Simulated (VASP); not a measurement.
Calculation: PBE GGA, VASP's PBE PAW potentials (set 64) (plane waves; VASP 6.6.1).

A VASP calculation is set up with these files.

**KPOINTS**
```
Automatic mesh
0
Gamma
4 5 1
0 0 0
```

**INCAR**
```
SYSTEM = ZnS(110) slab
PREC = Normal
ENCUT = 400
EDIFF = 1E-5
NELM = 100
ALGO = Normal
LREAL = .FALSE.
LASPH = .TRUE.
ISMEAR = 0
SIGMA = 0.05
GGA = PE
LMAXMIX = 4
LWAVE = .TRUE.
LCHARG = .FALSE.
NELMIN = 4
LDIPOL = .TRUE.
IDIPOL = 3
DIPOL = 0.5 0.5 0.5
IBRION = 2
ISIF = 2
NSW = 50
EDIFFG = -0.03
```

POSCAR:
```
ZnS(110) slab
1
    5.4463108598     0.0000000000     0.0000000000
    0.0000000000     3.8511236573    -0.0000000000
   -0.0000000000    -0.0000000000    26.6540470256
Zn S
6 6
Direct
  0.0000000000   0.0000000000   0.6806070000
  0.5000000000   0.5000000000   0.6083640000
  0.0000000000   0.0000000000   0.5361210000
  0.5000000000   0.5000000000   0.4638790000
  0.0000000000   0.0000000000   0.3916360000
  0.5000000000   0.5000000000   0.3193930000
  0.2500000000   0.0000000000   0.6083640000
  0.7500000000   0.5000000000   0.6806070000
  0.2500000000   0.0000000000   0.4638790000
  0.7500000000   0.5000000000   0.5361210000
  0.2500000000   0.0000000000   0.3193930000
  0.7500000000   0.5000000000   0.3916360000
```

POTCAR, in this order: Zn S (PBE.64 set). Program: vasp_std.

**Question.** What does the run give for the energy per atom (σ→0), band gap (on the k-mesh)?

**Answer.** 
| Item | Result |
|---|---|
| energy per atom (σ→0) | -3.335 eV/atom |
| band gap (on the k-mesh) | 2.28 eV |

### OSZICAR
```
...
DAV:   4    -0.400156970007E+02   -0.95584E-07   -0.13956E-06   672   0.163E-02
  16 F= -.40015697E+02 E0= -.40015697E+02  d E =-.113656E-02
       N       E                     dE             d eps       ncg     rms          rms(c)
DAV:   1    -0.400155354625E+02    0.16144E-03   -0.64333E-01  1152   0.334E+00    0.207E-01
DAV:   2    -0.400163647133E+02   -0.82925E-03   -0.90111E-03  1344   0.443E-01    0.741E-02
DAV:   3    -0.400163479838E+02    0.16729E-04   -0.32478E-04  1352   0.181E-01    0.600E-02
DAV:   4    -0.400163406211E+02    0.73627E-05   -0.49954E-05  1232   0.142E-01
  17 F= -.40016341E+02 E0= -.40016341E+02  d E =-.643620E-03
```

The cell is a thin slab with vacuum, built from ZnS (zinc blende): (110) face.
